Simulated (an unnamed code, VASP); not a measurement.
# ZrSi in two plane-wave programs

Aim: how closely do two programs agree when they are given the same cell, functional and k mesh? The cell is generated by rule, not measured, and may not be a known phase. The cell is taken from a series of runs on this material, whose earlier steps may have relaxed, scaled, displaced or heated it; both programs get it as it stands.

Method: plane waves, with VASP 6.6.1 beside it; PBEsol, in the unnamed code.

The structure was built from a prototype and need not be the compound's stable phase.

## 1. The structure

The structure is cubic, space group Fm-3m (No. 225). The conventional cell has a = 5.340 Å, b = 5.340 Å, c = 5.340 Å, α = 90.00°, β = 90.00°, γ = 90.00°. Zr has 6 Si at 2.67 Å nearest. Nearest to Si lie 6 Zr at 2.67 Å. Farther neighbours are not listed.

## 2. VASP: relaxation of cell and atoms, PBEsol

The relaxed volume is the usual yardstick between codes: in a stiff, nearly cubic crystal its relative difference is about their pressure difference at one cell divided by the bulk modulus.

Lines of VASP's logs that name or quote its potential files are left out.

INCAR

```
SYSTEM = ZrSi
PREC = Accurate
ENCUT = 500
EDIFF = 1E-07
NELM = 120
ISMEAR = 0
SIGMA = 0.1
LREAL = .FALSE.
ALGO = Normal
GGA = PS
NBANDS = 14
LASPH = .TRUE.
LORBIT = 11
LWAVE = .FALSE.
LCHARG = .FALSE.
ISIF = 3
IBRION = 2
NSW = 80
EDIFFG = -0.005
GGA_COMPAT = .FALSE.
NELMIN = 4
```

POSCAR

```
ZrSi
1.0
    0.0000000000      2.6700000000      2.6700000000
    2.6700000000      0.0000000000      2.6700000000
    2.6700000000      2.6700000000      0.0000000000
Zr Si
1 1
Direct
    0.0000000000      0.0000000000      0.0000000000
    0.5000000000      0.5000000000      0.5000000000
```

KPOINTS

```
Automatic mesh
0
Gamma
14 14 14
0 0 0
```

PAW data sets: Zr_sv and Si (PBE family, release 64).

On the command line:

```console
mpirun -np 1 vasp_std
```

Numbers of over 12 decimals in the logs are rounded to 6 here.

The program printed:

```text
[banner, memory and clock lines left out]
running    1 mpi-ranks, on    1 nodes
 distrk:  each k-point on    1 cores,    1 groups
 distr:  one band on    1 cores,    1 groups

 POSCAR found type information on POSCAR ZrSi
 POSCAR found :  2 types and       2 ions
|                                                                             |
|               ----> ADVICE to this user running VASP <----                  |
|                                                                             |
|     You enforced a specific xc type in the INCAR file but a different       |
|     [... a line on the potential file left out ...]
|     I HOPE YOU KNOW WHAT YOU ARE DOING!                                     |
|                                                                             |

 LDA part: xc-table for (Slater+PW92), standard interpolation
 POSCAR, INCAR and KPOINTS ok, starting setup
 FFT: planning ... GRIDC
 FFT: planning ... GRID_SOFT
 FFT: planning ... GRID
 WAVECAR not read
 entering main loop
       N       E                     dE             d eps       ncg     rms          rms(c)
DAV:   1     0.914641793695E+02    0.91464E+02   -0.79618E+03  2912   0.106E+03
DAV:   2    -0.133973583934E+02   -0.10486E+03   -0.99584E+02  3602   0.267E+02
DAV:   3    -0.173352056104E+02   -0.39378E+01   -0.38834E+01  4838   0.427E+01
DAV:   4    -0.174158016046E+02   -0.80596E-01   -0.80568E-01  3420   0.552E+00
DAV:   5    -0.174171990330E+02   -0.13974E-02   -0.13974E-02  4334   0.638E-01    0.156E+01
DAV:   6    -0.163548849900E+02    0.10623E+01   -0.19886E+00  3386   0.107E+01    0.588E+00
DAV:   7    -0.163229793276E+02    0.31906E-01   -0.24128E-01  4306   0.330E+00    0.197E+00
DAV:   8    -0.163206582208E+02    0.23211E-02   -0.20158E-02  3346   0.122E+00    0.442E-01
DAV:   9    -0.163203761688E+02    0.28205E-03   -0.21360E-03  3660   0.395E-01    0.134E-01
DAV:  10    -0.163203767768E+02   -0.60800E-06   -0.15652E-04  3426   0.119E-01    0.424E-02
DAV:  11    -0.163203815310E+02   -0.47542E-05   -0.18487E-05  4166   0.411E-02    0.105E-02
DAV:  12    -0.163203808359E+02    0.69510E-06   -0.50256E-07  3282   0.806E-03    0.228E-03
DAV:  13    -0.163203808374E+02   -0.15064E-08   -0.10959E-07  2418   0.322E-03
   1 F= -.16320381E+02 E0= -.16319032E+02  d E =-.163204E+02
 curvature:   0.00 expect dE= 0.000E+00 dE for cont linesearch  0.000E+00
 trial: gam= 0.00000 g(F)=  0.630E-61 g(S)=  0.252E-03 ort = 0.000E+00 (trialstep = 0.100E+01)
 search vector abs. value=  0.252E-03
 bond charge predicted
       N       E                     dE             d eps       ncg     rms          rms(c)
DAV:   1    -0.163224058820E+02   -0.20250E-02   -0.57222E-02  3404   0.239E+00    0.488E-01
DAV:   2    -0.163205641595E+02    0.18417E-02   -0.51588E-03  3260   0.767E-01    0.127E-01
DAV:   3    -0.163203187787E+02    0.24538E-03   -0.13215E-03  4452   0.263E-01    0.614E-02
DAV:   4    -0.163203473403E+02   -0.28562E-04   -0.66504E-05  4076   0.540E-02    0.286E-02
DAV:   5    -0.163203683032E+02   -0.20963E-04   -0.62042E-05  4640   0.448E-02    0.189E-02
DAV:   6    -0.163203700030E+02   -0.16998E-05   -0.28996E-06  4208   0.147E-02    0.609E-03
DAV:   7    -0.163203697695E+02    0.23347E-06   -0.50018E-07  3650   0.552E-03    0.265E-03
DAV:   8    -0.163203696031E+02    0.16645E-06   -0.47061E-08  1522   0.264E-03    0.651E-04
DAV:   9    -0.163203695708E+02    0.32295E-07   -0.87726E-09  1486   0.114E-03
   2 F= -.16320370E+02 E0= -.16319009E+02  d E =0.112666E-04
 trial-energy change:    0.000011  1 .order    0.000009   -0.000252    0.000271
 step:   0.4765(harm=  0.4823)  dis= 0.00000  next Energy=   -16.320441 (dE=-0.599E-04)
 bond charge predicted
       N       E                     dE             d eps       ncg     rms          rms(c)
DAV:   1    -0.163209987254E+02   -0.62912E-03   -0.15700E-02  3404   0.125E+00    0.256E-01
DAV:   2    -0.163204871175E+02    0.51161E-03   -0.13863E-03  3218   0.398E-01    0.664E-02
DAV:   3    -0.163204192922E+02    0.67825E-04   -0.37178E-04  4464   0.139E-01    0.328E-02
DAV:   4    -0.163204299834E+02   -0.10691E-04   -0.18041E-05  4028   0.285E-02    0.149E-02
DAV:   5    -0.163204383410E+02   -0.83577E-05   -0.17207E-05  4642   0.237E-02    0.101E-02
DAV:   6    -0.163204402849E+02   -0.19438E-05   -0.82392E-07  4250   0.779E-03    0.321E-03
DAV:   7    -0.163204405246E+02   -0.23971E-06   -0.12612E-07  2310   0.288E-03    0.137E-03
DAV:   8    -0.163204406184E+02   -0.93818E-07   -0.19529E-08  1480   0.163E-03
   3 F= -.16320441E+02 E0= -.16319086E+02  d E =-.597810E-04
 curvature:  -0.24 expect dE=-0.515E-08 dE for cont linesearch -0.515E-08
 trial: gam=-0.00911 g(F)=  0.110E-60 g(S)=  0.213E-07 ort = 0.232E-05 (trialstep = 0.895E+00)
 search vector abs. value=  0.102E-09
 reached required accuracy - stopping structural energy minimisation
```

From OUTCAR (step 2):

```text
ion  position               nearest neighbor table
   1  0.000  0.000  0.000-   2 2.67   2 2.67   2 2.67   2 2.67   2 2.67   2 2.67
   2  0.500  0.500  0.500-   1 2.67   1 2.67   1 2.67   1 2.67   1 2.67   1 2.67

  LATTYP: Found a face centered cubic cell.
 ALAT       =     5.3400000000

 Subroutine GETGRP returns: Found 48 space group operations
 (whereof 48 operations were pure point group operations)

The static configuration has the point symmetry O_h .

 Found    104 irreducible k-points:

   k-points           NKPTS =    104   k-points in BZ     NKDIM =    104   number of bands    NBANDS=     14

   dimension x,y,z NGX =    28 NGY =   28 NGZ =   28
   dimension x,y,z NGXF=    56 NGYF=   56 NGZF=   56

   ENCUT  =  500.0 eV  36.75 Ry    6.06 a.u.   6.88  6.88  6.88*2*pi/ulx,y,z

   NELECT =      16.0000    total number of electrons

 k-points in reciprocal lattice and weights: Automatic mesh
   0.00000000  0.00000000  0.00000000       0.000
   0.07142857  0.00000000  0.00000000       0.003
   0.14285714  0.00000000  0.00000000       0.003
   0.21428571  0.00000000  0.00000000       0.003
   0.28571429  0.00000000  0.00000000       0.003
   0.35714286  0.00000000  0.00000000       0.003
   0.42857143  0.00000000  0.00000000       0.003
   0.50000000  0.00000000  0.00000000       0.001
   0.07142857  0.07142857  0.00000000       0.002
[...]
-0.28571429  0.42857143  0.21428571       0.009
  -0.28571429  0.50000000  0.21428571       0.004

 average (electrostatic) potential at core
       1 -74.5941       2 -79.6010

 E-fermi :   8.6589

 k-point     1 :       0.0000    0.0000    0.0000
  band No.  band energies     occupation
    ...
      4     -17.9290      2.00000
      5      -0.9994      2.00000
      6       8.6633      0.94976
      7       8.6633      0.94976
      8       8.6633      0.94975
      9       9.3391      0.00000
     10       9.3391      0.00000
     11      11.0975      0.00000
     12      11.0975      0.00000
     13      11.0975      0.00000
    ...

 k-point     2 :       0.0714    0.0000    0.0000
  band No.  band energies     occupation
    ...
      4     -17.9306      2.00000
      5      -0.9074      2.00000
      6       8.4112      1.99954
      7       8.6338      1.27679
      8       8.6338      1.27679
      9       9.0887      0.00000
     10       9.0887      0.00000
     11      11.0590      0.00000
     12      11.5755      0.00000
     13      11.5755      0.00000
    ...

 k-point     3 :       0.1429    0.0000    0.0000
  band No.  band energies     occupation
    ...
      4     -17.9348      2.00000
      5      -0.6372      2.00000
      6       7.7561      2.00000
      7       8.1876      2.00000
      8       8.1876      2.00000
      9       9.1506      0.00000
     10       9.1506      0.00000
     11      10.9893      0.00000
     12      12.5450      0.00000
     13      12.5450      0.00000
    ...

  Total        0.0005431      0.0005431      0.0005431      0.0000000     -0.0000000      0.0000000
  in kB        0.0228106      0.0228106      0.0228106      0.0000000     -0.0000000      0.0000000
  external PRESSURE =       0.0228106 kB  Pullay stress =       0.0000000 kB

  energy-cutoff  :      500.00
  volume of cell :       38.15
      direct lattice vectors                 reciprocal lattice vectors
     0.000000000  2.671811960  2.671811960    -0.187138918  0.187138918  0.187138918
     2.671811960 -0.000000000  2.671811960     0.187138918 -0.187138918  0.187138918
     2.671811960  2.671811960  0.000000000     0.187138918  0.187138918 -0.187138918

 POSITION                                       TOTAL-FORCE (eV/Angst)
 -----------------------------------------------------------------------------------
      0.00000      0.00000      0.00000         0.000000     -0.000000     -0.000000
      2.67181      2.67181      2.67181        -0.000000      0.000000      0.000000
 -----------------------------------------------------------------------------------
    total drift:                               -0.000000      0.000000      0.000000

  FREE ENERGIE OF THE ION-ELECTRON SYSTEM (eV)
  ---------------------------------------------------
  free  energy   TOTEN  =       -16.3204406184 eV

  energy  without entropy=      -16.3177321674  energy(sigma->0) =      -16.31908639

 reached required accuracy - stopping structural energy minimisation

 total charge
# of ion       s       p       d       tot
------------------------------------------
    1        2.157   5.977   1.732   9.867
    2        0.801   0.958   0.000   1.759
--------------------------------------------------
tot          2.958   6.935   1.732  11.626

[... 3 further parts left out ...]
```

The run keeps the 48 symmetry operations of its start, so it cannot find a distortion of lower symmetry.

## 3. The unnamed code: relaxation of cell and atoms, PBEsol

The unnamed code runs on its PAW soft_1 files.

The same cell, functional, mesh and smearing now go to the unnamed code, which takes its cutoff from its data sets.

input.yaml

```yaml
crystal:
  lattice:
    - [0.0, 2.67, 2.67]
    - [2.67, 0.0, 2.67]
    - [2.67, 2.67, 0.0]
  atoms:
    - { symbol: Zr, position: [0.0, 0.0, 0.0] }
    - { symbol: Si, position: [0.5, 0.5, 0.5] }
kpoints:
  mp_grid: { grid: [14, 14, 14] }
hamiltonian:
  xc: pbesol
  pseudopotentials: { kind: paw, paw: { folder: soft_1 }, xc_functional: pbe }
scf:
  occupations: { method: gaussian, width: 0.1 }
output:
  forces: true
  stress: true
  eigenvalues: true
relax:
  adjacent_minimum: "off"
  f_tol: 0.005
  max_steps: 80
  cell: { stress_tol: 0.05 }
```

On the command line:

```console
dft run input.yaml --threads 4 --pin off --max-ram 10240MiB --backend cpu --events-out ev --progress --plain --runs-dir out
```

The program printed:

```text
Engine: dft, aarch64-unknown-linux-gnu
Pseudopotentials: kind: paw
Pseudopotential: Zr, paw, valence charge 12, recommended cutoff 420 eV (normal), soft_1/Zr.paw
Pseudopotential: Si, paw, valence charge 4, recommended cutoff 420 eV (normal), soft_1/Si.paw
Functional definition: PBEsol
  exchange = pbesol_x
  correlation = pbesol_c
Crystal: 2 atoms, lattice volume = 38.068 Å³
Basis set: ecut = 420 eV, 725 PW (Γ), exchange–correlation on 54×54×54 points (8 copies of the dense FFT grid, shifted against one another)
Bands: 12, of which v1, the nominal top of the filled ones, is band 8 counted from 1 (7 counted from 0)
Symmetry: 48 space group operations
Space group: Fm-3m (ITA 225), of the structure as read, at distance tolerance 3.4e-5 Å
k-points: 104 of 2744
Non-local potential: Zr, projectors of the file, l = 0: 3, l = 1: 2, l = 2: 2, l = 3: 1
Non-local potential: Si, projectors of the file, l = 0: 2, l = 1: 2, l = 2: 1
PAW form: soft (Blöchl's): semilocal exchange-correlation on the pseudo side does not see the compensation charge
PAW frozen core: Zr, regenerated for the run's functional, and the local potential with it (the file was generated under x = pbe(κ = 0.804, μ = 0.219515), c = pbe(β = 0.066725))
PAW frozen core: Si, regenerated for the run's functional, and the local potential with it (the file was generated under x = pbe(κ = 0.804, μ = 0.219515), c = pbe(β = 0.066725))
PAW one-centre angular grid: Zr, 590 points (default); XC on 64 Gauss nodes
PAW one-centre angular grid: Si, 110 points (default); XC on 64 Gauss nodes
Initial density: superposition of atomic densities (chi_scale 0.1, normalization cell, long waves kept (reshape's long-wave potential 0.00 eV rms))
Initial wavefunctions: pseudopotential atomic-orbital guess
Functional: x = pbesol(κ = 0.804, μ = 0.123457), c = pbesol(β = 0.046)
SCF iter   1: F=—  HF=-4751.730969 eV  |F-HF|=—  |Δ(HF+E_count)|=         —  Δρ=2.91e-2  dr2=3.31e-1  ethr=3.10e-3  ⟨swp⟩=5.2  Hψ=7562  notcnv=0
preconditioner: auto → Kerker (q_TF=auto, 2.361 Å⁻¹)  [metal: Δε(μ)=0.012 eV  Ē_g=6.621 eV  σ=0.100 eV  W_gap=0.07  n_scr=14 (ndim 8)  ℏωp=17.0 eV  f_vac=0.000  D(μ)=0.55/eV (n_scr^D=0)]
SCF iter   2: F=—  HF=-4751.658063 eV  |F-HF|=—  |Δ(HF+E_count)|=   7.29e-2  Δρ=1.61e-2  dr2=7.46e-2  ethr=2.07e-3  ⟨swp⟩=2.0  Hψ=2423  notcnv=0
SCF iter   3: F=—  HF=-4751.647239 eV  |F-HF|=—  |Δ(HF+E_count)|=   1.08e-2  Δρ=3.44e-3  dr2=2.53e-3  ethr=4.66e-4  ⟨swp⟩=2.4  Hψ=2013  notcnv=0
SCF iter   4: F=—  HF=-4751.647333 eV  |F-HF|=—  |Δ(HF+E_count)|=   9.41e-5  Δρ=3.32e-4  dr2=3.07e-5  ethr=1.58e-5  ⟨swp⟩=1.3  Hψ=1294  notcnv=0
SCF iter   5: F=—  HF=-4751.647335 eV  |F-HF|=—  |Δ(HF+E_count)|=   1.29e-6  Δρ=7.01e-5  dr2=1.79e-6  ethr=1.92e-7  ⟨swp⟩=2.6  Hψ=1988  notcnv=0
SCF iter   6: F=—  HF=-4751.647334 eV  |F-HF|=—  |Δ(HF+E_count)|=   2.92e-7  Δρ=1.64e-5  dr2=1.29e-7  ethr=1.12e-8  ⟨swp⟩=2.4  Hψ=1767  notcnv=0
SCF iter   7: F=-4751.647334 eV  HF=-4751.647334 eV  |F-HF|=4.10e-10  |Δ(HF+E_count)|=   2.11e-8  Δρ=2.02e-6  dr2=5.08e-10  ethr=6.25e-10  ⟨swp⟩=4.0  Hψ=3817  notcnv=0
SCF 1 converged in 7 iterations: F = -4751.647334 eV  dr2 = 5.08e-10
  greatest PAW one-centre occupation: 0.995 electrons in one spin orbital (limit 2), on the Zr atom at site 0 (counted from 0), in its partial waves of l = 0
relax step   1: F+E_penalty+E_count = -4751.64733441 eV  Δ(F+E_penalty+E_count) = +0.000e0 eV  max|allowed force component| = 8.875e-31 eV/Å  Δτ_max = 0.0000 Å  P = +0.114 GPa  Ω = 38.068 Å³  (7 SCF iters, dr2 threshold 1.00e-7 eV, accepted)
[...]
relax step   2: F+E_penalty+E_count = -4751.64733704 eV  Δ(F+E_penalty+E_count) = -2.630e-6 eV  max|allowed force component| = 9.861e-31 eV/Å  Δτ_max = 0.0000 Å  P = -0.091 GPa  Ω = 38.133 Å³  energy of the carried Pulay correction = -1.925e-6 eV  (3 SCF iters, dr2 threshold 3.22e-8 eV, accepted)
[...]
relax step   3: F+E_penalty+E_count = -4751.64734600 eV  Δ(F+E_penalty+E_count) = -8.963e-6 eV  max|allowed force component| = 1.997e-30 eV/Å  Δτ_max = 0.0000 Å  P = -0.000 GPa  Ω = 38.104 Å³  energy of the carried Pulay correction = -1.070e-6 eV  (3 SCF iters, dr2 threshold 2.05e-8 eV, accepted)
[...]
relax step   4: F+E_penalty+E_count = -4751.64734712 eV  Δ(F+E_penalty+E_count) = -1.117e-6 eV  max|allowed force component| = 7.642e-31 eV/Å  Δτ_max = 0.0000 Å  P = -0.000 GPa  Ω = 38.104 Å³  stress off target by 1.89e-4 GPa  SCF on the basis re-selected at this cell (its energy is not comparable with the rows above)  (4 SCF iters)
basis re-selected at this cell: Δ(F+E_penalty+E_count) = -1.117e-6 eV, ΔP = -0.000 GPa vs the last step (what re-selecting the basis moved, of the pressure what is left beyond the Pulay correction that the steps carried, after the strain that the cell walked since its last selection, with what the two solves' SCF thresholds leave and, on support functions, any second-order correction that the steps lacked; it is no m [...]
SCF converged after 4 iterations
Free energy (F): -4751.647347 eV
Harris-Foulkes:  -4751.647347 eV  (|F-HF|=1.82e-12)
Internal energy: -4751.644640 eV  (E = F + TS)
E sigma→0 (E₀):  -4751.645994 eV
Entropy (-TS):   -0.002707 eV (-1.354 meV/atom)
Fermi energy:    11.895237 eV
--- Per-component energies (eV) ---
  E_band       = -95.352257
  E_kinetic    = 358.133345
  E_local      = -698.610226  (includes V_loc(G=0)·N_el)
  E_nonlocal   = 99.861023
  E_hartree    = 237.054816
  E_xc         = -210.912863
  E_vxc        = -231.883854  (∫ρ·V_xc dr)
  E_paw        = -3407.603099  (= ΣΔE_a)
  E_vpaw       = -96.962159  (= ΣTr[D̂ρ^β])
  E_aug_tail   = 0.000017  (compensation charges beyond the density's cutoff)
  E_ewald      = -1129.764934
  E_core_change = 0.197282  (= ΣΔE_core)
  E_smearing   = -0.002707  (= −TS)
  E_closure    = 0.000000  (closes the sum)
  Σ components = -4751.647347   (vs F -4751.647347, Δ=0.00e0)
--- Forces (eV/Å), atoms counted from 1 ---
  atom   1  Zr     0.00000000    -0.00000000     0.00000000
  atom   2  Si     0.00000000    -0.00000000    -0.00000000
  max |Σ_I F_I| component: 1.97e-30 eV/Å
--- Stress (GPa, compression-positive) ---
       -0.000189      -0.000000      -0.000000
       -0.000000      -0.000189      -0.000000
       -0.000000       0.000000      -0.000189
  P = ⅓ Tr σ = -0.0002 GPa (-0.002 kbar)
--- Band table (eV; the first three rows and the last of 104) ---
  k-point 0: bands = [... 4 lower, 2.2277, 11.9000, 11.9000, 11.9000, 12.5782, 12.5782, 14.3335, 14.3335]
  k-point 1: bands = [... 4 lower, 2.3198, 11.6476, 11.8705, 11.8705, 12.3268, 12.3268, 14.2953, 14.8125]
  k-point 2: bands = [... 4 lower, 2.5907, 10.9918, 11.4237, 11.4237, 12.3880, 12.3880, 14.2263, 15.7829]
  k-point 103: bands = [... 4 lower, 4.7569, 9.2497, 9.3590, 9.7708, 14.0463, 14.7569, 14.8712, 15.3947]
--- Relaxed structure (3 steps of the walk, 3 accepted, 1 SCFs on fresh bases) ---
  F+E_penalty+E_count = -4751.64734712 eV   max|allowed force component| = 7.642e-31 eV/Å   (the final SCF, on the basis selected at the relaxed cell)
  cell:  # Å, volume = 38.1041 Å³
    - [0, 2.670837, 2.670837]
    - [2.670837, 0, 2.670837]
    - [2.670837, 2.670837, 0]
  atoms:
    - { symbol: Zr, position: [0, 0, 0] }
    - { symbol: Si, position: [0.5, 0.5, 0.5] }
```

Wall time 2.7 s (4 threads of Arm Neoverse V2, shared host); peak memory 0.36 GiB.

## 4. Side by side

Known differences besides the potentials themselves: the cutoff is 420 eV in the unnamed code and 500 eV in VASP; the unnamed code makes its cores anew for this functional, VASP keeps those of its PBE data sets; the unnamed code adds a Pulay correction to the stress that steers its cell, VASP none. Total energies have different zeros and are not compared.

Compared:

| quantity | unnamed code | VASP | difference |
| --- | --- | --- | --- |
| volume (Å³) | 38.10 | 38.15 | -0.11 % |
| edge a after relaxation, in the typed setting (Å) | 3.777 | 3.779 | -0.04 % |

## 5. Results

- difference in volume (relaxation of cell and atoms, PBEsol): -0.11 %

In words: The difference in volume is -0.11 % (relaxation of cell and atoms, PBEsol), within the 1.2 % picked in this series as the mark of a large difference, as far as the stopping tolerances let one tell. How closely two codes agree says nothing of how well the functional describes the real material.

[Lines on the potential files, build, host, timing and source positions are cut from VASP's logs without a mark.]

[Logs are printed without paths, hosts, clocks, repeated set-up lines and the standing remarks that a program may print on its own settings, such as how far it seeks lower states.]

[Hosts, paths, dates, database ids (printed as entryN), source tags and the programs' standing remarks are cut or masked in the printed files.]

[VASP runs that did not converge can be left out without a line of their own.]
